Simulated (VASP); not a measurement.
# ZrMoC2 (P6/mmm) in VASP: a series of runs

The runs below take ZrMoC2 through single point, relaxation of cell and atoms, with PBE.

Program: VASP 6.6.1. These are calculated values, not measurements. Logs are shortened: lines on timing, memory, paths and dates and some standing lists are left out, and cuts for length are marked.

## 1. The cell of the first run

The structure is hexagonal, space group P6/mmm (No. 191). Conventional cell: a = 3.914 Å, b = 3.914 Å, c = 5.130 Å, α = 90.00°, β = 90.00°, γ = 120.00°. Zr (site symmetry 6/mmm) has 6 C at 2.26 Å and 2 Mo at 2.56 Å within 3.0 Å. Within 3.5 Å of Mo (site symmetry 6/mmm) lie 2 Zr at 2.56 Å and 12 C at 3.42 Å. C (site symmetry -6m2) has 3 C at 2.26 Å and 3 Zr at 2.26 Å within 3.0 Å.

The cell was generated, and may not be a known phase.

## 2. Single point, PBE

INCAR

```
SYSTEM = ZrMoC2
PREC = Accurate
ENCUT = 600
EDIFF = 1E-6
ISMEAR = 0
SIGMA = 0.1
LREAL = .False.
LASPH = .True.
NELM = 120
ALGO = Normal
ISIF = 2
LWAVE = .False.
LCHARG = .False.
GGA = PE
NBANDS = 25
GGA_COMPAT = .False.
```

KPOINTS

```
regular mesh
0
Gamma
  6 6 4
  0 0 0
```

POSCAR

```
ZrMoC2
1.0
    3.9139527225      0.0000000000      0.0000000000
   -1.9569763613      3.3895824869      0.0000000000
    0.0000000000      0.0000000000      5.1298502333
Zr Mo C
1 1 2
Direct
    0.0000000000      0.0000000000      0.0000000000
    0.0000000000      0.0000000000      0.5000000000
    0.3333333333      0.6666666667      0.0000000000
    0.6666666667      0.3333333333      0.0000000000
```

Potentials or basis: VASP PAW PBE potentials, release 64 (Zr_sv, Mo_sv, C).

Launch:

```
$ cat potpaw_PBE.64/Zr_sv/POTCAR potpaw_PBE.64/Mo_sv/POTCAR potpaw_PBE.64/C/POTCAR > POTCAR
$ mpirun -np 1 vasp_std > vasp.out
```

OUTCAR:

```text
SYSTEM = ZrMoC2
   PREC = Accurate
   ENCUT = 600
   EDIFF = 1E-6
   ISMEAR = 0
   LREAL = .False.
   LASPH = .True.
   NELM = 120
   ISIF = 2
   GGA = PE

 ion  position               nearest neighbor table
   1  0.000  0.000  0.000-   3 2.26   4 2.26   4 2.26   3 2.26   4 2.26   3 2.26   2 2.56   2 2.56

   2  0.000  0.000  0.500-   1 2.56   1 2.56
   3  0.333  0.667  0.000-   1 2.26   1 2.26   1 2.26
   4  0.667  0.333  0.000-   1 2.26   1 2.26   1 2.26

  LATTYP: Found a hexagonal cell.
 ALAT       =     3.9139527225
 C/A-ratio  =     1.3106571788

  Lattice vectors:

 A1 = (   3.9139527225,   0.0000000000,   0.0000000000)
 A2 = (  -1.9569763613,   3.3895824869,   0.0000000000)
 A3 = (   0.0000000000,   0.0000000000,   5.1298502333)

Analysis of symmetry for initial positions (statically):
=====================================================================
 Subroutine PRICEL returns:
 Original cell was already a primitive cell.

 Routine SETGRP: Setting up the symmetry group for a
 hexagonal supercell.

 Subroutine GETGRP returns: Found 24 space group operations
 (whereof 24 operations were pure point group operations)
 out of a pool of 24 trial point group operations.

The static configuration has the point symmetry D_6h.

Analysis of symmetry for dynamics (positions and initial velocities):
=====================================================================
 Subroutine PRICEL returns:
 Original cell was already a primitive cell.

 Routine SETGRP: Setting up the symmetry group for a
 hexagonal supercell.

 Subroutine GETGRP returns: Found 24 space group operations
 (whereof 24 operations were pure point group operations)
 out of a pool of 24 trial point group operations.

The dynamic configuration has the point symmetry D_6h.

 Subroutine INISYM returns: Found 24 space group operations
 (whereof 24 operations are pure point group operations),
 and found     1 'primitive' translations

----------------------------------------------------------------------------------------

                                     Primitive cell

  volume of cell :      68.0560

  direct lattice vectors                    reciprocal lattice vectors
     3.913952722  0.000000000  0.000000000     0.255496188  0.147510793  0.000000000
    -1.956976361  3.389582487  0.000000000     0.000000000  0.295021586  0.000000000
     0.000000000  0.000000000  5.129850233     0.000000000  0.000000000  0.194937465

  length of vectors
     3.913952722  3.913952723  5.129850233     0.295021586  0.295021586  0.194937465

  position of ions in fractional coordinates (direct lattice)
     0.000000000  0.000000000  0.000000000
     0.000000000  0.000000000  0.500000000
     0.333333333  0.666666667  0.000000000
     0.666666667  0.333333333  0.000000000

  ion indices of the primitive-cell ions
   primitive index   ion index
                 1           1
                 2           2
                 3           3
                 4           4

----------------------------------------------------------------------------------------

 KPOINTS: regular mesh

Automatic generation of k-mesh.
 Grid dimensions read from file:
 generate k-points for:    6    6    4

 Generating k-lattice:

  Cartesian coordinates                     Fractional coordinates (reciprocal lattice)
     0.042582698  0.024585132  0.000000000     0.166666667  0.000000000  0.000000000
     0.000000000  0.049170264  0.000000000     0.000000000  0.166666667  0.000000000
     0.000000000  0.000000000  0.048734366     0.000000000  0.000000000  0.250000000

  Length of vectors
     0.049170264  0.049170264  0.048734366

  Shift w.r.t. Gamma in fractional coordinates (k-lattice)
     0.000000000  0.000000000  0.000000000

 Subroutine IBZKPT returns following result:
 ===========================================

 Found     21 irreducible k-points:

 Following reciprocal coordinates:
            Coordinates               Weight
  0.000000  0.000000  0.000000      1.000000
  0.166667 -0.000000  0.000000      6.000000
  0.333333 -0.000000  0.000000      6.000000
  0.500000 -0.000000  0.000000      3.000000
  0.166667  0.166667  0.000000      6.000000
  0.333333  0.166667  0.000000     12.000000
[... 13 lines left out ...]
  0.333333  0.166667  0.500000     12.000000
  0.333333  0.333333  0.500000      2.000000
   k-points           NKPTS =     21   k-points in BZ     NKDIM =     21   number of bands    NBANDS=     25
   number of dos      NEDOS =    301   number of ions     NIONS =      4
   total plane-waves  NPLWV =  43008
   dimension x,y,z NGX =    32 NGY =   32 NGZ =   42
   dimension x,y,z NGXF=    64 NGYF=   64 NGZF=   84
   ions per type =               1   1   2
   NGX,Y,Z   is equivalent  to a cutoff of  13.59, 13.59, 13.61 a.u.
   NGXF,Y,Z  is equivalent  to a cutoff of  27.18, 27.18, 27.22 a.u.
 SYSTEM =  ZrMoC2
   PREC   = accura    normal or accurate (medium, high low for compatibility)
   ISTART =      0    job   : 0-new  1-cont  2-samecut
   ICHARG =      2    charge: 1-file 2-atom 10-const
   ISPIN  =      1    spin polarized calculation?
   LNONCOLLINEAR =      F non collinear calculations
   LSORBIT =      F    spin-orbit coupling
   LASPH  =      T    aspherical Exc in radial PAW
   ENCUT  =  600.0 eV  44.10 Ry    6.64 a.u.   7.82  7.82 10.25*2*pi/ulx,y,z
   NELM   =    120;   NELMIN=  2; NELMDL= -5     # of ELM steps
   EDIFF  = 0.1E-05   stopping-criterion for ELM
   LREAL  =      F    real-space projection
   EDIFFG = 0.1E-04   stopping-criterion for IOM
   NSW    =      0    number of steps for IOM
   IBRION =     -1    ionic relax: 0-MD 1-quasi-New 2-CG
   NFREE  =      0    steps in history (QN), initial steepest desc. (CG)
   ISIF   =      2    stress and relaxation
   ISYM   =      2    0-nonsym 1-usesym 2-fastsym
   POTIM  = 0.5000    time-step for ionic-motion
   TEBEG  =    0.0;   TEEND  =   0.0 temperature during run
   PSTRESS=    0.0 pullay stress
   NELECT =      34.0000    total number of electrons
   NUPDOWN=      -1.0000    fix difference up-down
   EMIN   =  10.00;   EMAX   =-10.00  energy-range for DOS
   EFERMI =   0.00;   METHOD = LEGACY
   ISMEAR =     0;   SIGMA  =   0.10  broadening in eV -4-tet -1-fermi 0-gaus
   EFERMI_NEDOS =   21; number of points for ismear=-14 and -15
   IALGO  =     38    algorithm
   IMIX   =      4    mixing-type and parameters
     AMIX     =   0.40;   BMIX     =  1.00
     AMIX_MAG =   1.60;   BMIX_MAG =  1.00
  volume/ion in A,a.u.               =      17.01       114.82
  Fermi-wavevector in a.u.,A,eV,Ry     =   1.299009  2.454772 22.958819  1.687426
  Thomas-Fermi vector in A             =   2.430301
   LORBIT       =      0    0 simple, 1 ext, 2 COOP (PROOUT), +10 PAW based schemes
   GGA     = PE    functional components
   LHFCALC =     F    Hartree Fock is set to
   AEXX    =    0.0000 exact exchange contribution
   IVDW    =     0    specifies the selected vdW correction
   LEPSILON=     F    determine dielectric tensor
   LRPA    =     F    only Hartree local field effects (RPA)
 non-spin polarized calculation
 Gauss-broadening in eV      SIGMA  =   0.10
  energy-cutoff  :      600.00
  volume of cell :       68.06
 maximum number of plane-waves:      2288
 NGX is ok and might be reduce to    32
   NGX = 15   NGY = 15   NGZ = 21

 number of electron      34.0000000 magnetization

 Free energy of the ion-electron system (eV)
  ---------------------------------------------------
  ext. energy  EPLUGINS =         0.00000000
  ---------------------------------------------------
  free energy    TOTEN  =       -26.82531920 eV

  energy without entropy =      -26.78595362  energy(sigma->0) =      -26.80563641

 E-fermi :   6.1450     XC(G=0): -10.6637

 val. band max:        6.1398708655   @ k =   0.3333   0.3333   0.0000
 cond. band min:       6.1721002949   @ k =   0.1667  -0.0000   0.5000
 fundamental gap:      0.0322294293
 Fermi energy:         6.1450280285

 k-point     1 :       0.0000    0.0000    0.0000
  band No.  band energies     occupation
      1     -54.5981      2.00000
      2     -41.5415      2.00000
      3     -28.7442      2.00000
      4     -28.7442      2.00000
      5     -28.7278      2.00000
      6     -19.7542      2.00000
[... 17 lines left out ...]
     24      10.9642      0.00000
     25      14.3664      0.00000

 k-point     2 :       0.1667   -0.0000    0.0000
  band No.  band energies     occupation
      1     -54.5977      2.00000
      2     -41.5385      2.00000
      3     -28.7512      2.00000
      4     -28.7460      2.00000
      5     -28.7268      2.00000
      6     -19.7493      2.00000
[... 17 lines left out ...]
     24      10.9537      0.00000
     25      14.3145      0.00000

 k-point     3 :       0.3333   -0.0000    0.0000
  band No.  band energies     occupation
      1     -54.5970      2.00000
      2     -41.5325      2.00000
      3     -28.7653      2.00000
      4     -28.7497      2.00000
      5     -28.7248      2.00000
      6     -19.8800      2.00000
[... 17 lines left out ...]
     24      11.2966      0.00000
     25      11.4939      0.00000

 k-point     4 :       0.5000   -0.0000    0.0000
  band No.  band energies     occupation
      1     -54.5966      2.00000
      2     -41.5295      2.00000
      3     -28.7723      2.00000
      4     -28.7515      2.00000
      5     -28.7238      2.00000
      6     -19.9445      2.00000
[... 17 lines left out ...]
     24      10.7364      0.00000
     25      12.5833      0.00000
[... 393 lines left out ...]
 k-point    19 :       0.1667    0.1667    0.5000
  band No.  band energies     occupation
      1     -54.5967      2.00000
      2     -41.5450      2.00000
      3     -28.7595      2.00000
      4     -28.7492      2.00000
      5     -28.6225      2.00000
      6     -19.9694      2.00000
[... 17 lines left out ...]
     24       8.9487      0.00000
     25      10.0719      0.00000

 k-point    20 :       0.3333    0.1667    0.5000
  band No.  band energies     occupation
      1     -54.5961      2.00000
      2     -41.5404      2.00000
      3     -28.7678      2.00000
      4     -28.7541      2.00000
      5     -28.6213      2.00000
      6     -19.9612      2.00000
[... 17 lines left out ...]
     24       9.4540      0.00000
     25      10.8879      0.00000

 k-point    21 :       0.3333    0.3333    0.5000
  band No.  band energies     occupation
      1     -54.5959      2.00000
      2     -41.5389      2.00000
      3     -28.7632      2.00000
      4     -28.7632      2.00000
      5     -28.6209      2.00000
      6     -19.9584      2.00000
[... 17 lines left out ...]
     24      10.6111      0.00000
     25      10.6616      0.00000

------------------------ aborting loop because EDIFF is reached ----------------------------------------

  FORCE on cell =-STRESS in cart. coord.  units (eV):
  Direction    XX          YY          ZZ          XY          YZ          ZX
  --------------------------------------------------------------------------------------
  -------------------------------------------------------------------------------------
  Total        0.0294056      0.0294056      0.0283323     -0.0000000      0.0000000     -0.0000000
  in kB        0.6922680      0.6922680      0.6669991     -0.0000000      0.0000000     -0.0000000
  external PRESSURE =       0.6838450 kB  Pullay stress =       0.0000000 kB

 VOLUME and BASIS-vectors are now :
 -----------------------------------------------------------------------------
  energy-cutoff  :      600.00
  volume of cell :       68.06
      direct lattice vectors                 reciprocal lattice vectors
     3.913952722  0.000000000  0.000000000     0.255496188  0.147510793  0.000000000
    -1.956976361  3.389582487  0.000000000     0.000000000  0.295021586  0.000000000
     0.000000000  0.000000000  5.129850233     0.000000000  0.000000000  0.194937465

 POSITION                                       TOTAL-FORCE (eV/Angst)
 -----------------------------------------------------------------------------------
      0.00000      0.00000      0.00000         0.000000      0.000000      0.000000
      0.00000      0.00000      2.56493        -0.000000      0.000000      0.000000
     -0.00000      2.25972      0.00000        -0.000000      0.000000      0.000000
      1.95698      1.12986      0.00000         0.000000     -0.000000      0.000000
 -----------------------------------------------------------------------------------
    total drift:                                0.000000      0.000000     -0.000000

  FREE ENERGIE OF THE ION-ELECTRON SYSTEM (eV)
  ---------------------------------------------------
  free  energy   TOTEN  =       -26.8253191984 eV

  energy  without entropy=      -26.7859536181  energy(sigma->0) =      -26.80563641
```

Run time: 92 s. Hardware: 1 thread of Intel Xeon 8259CL, shared host; peak memory 0.22 GiB.

Results:

| Item | Value |
| --- | --- |
| Free energy | -26.8253 eV |
| Pressure | 0.1 GPa |
| Band gap on the k mesh | zero (bands 17 and 18 overlap by 0.56 eV) |

(Continued in part 2 of 2.)

The gap in the log of VASP goes by the Fermi energy; the results here count the filled bands.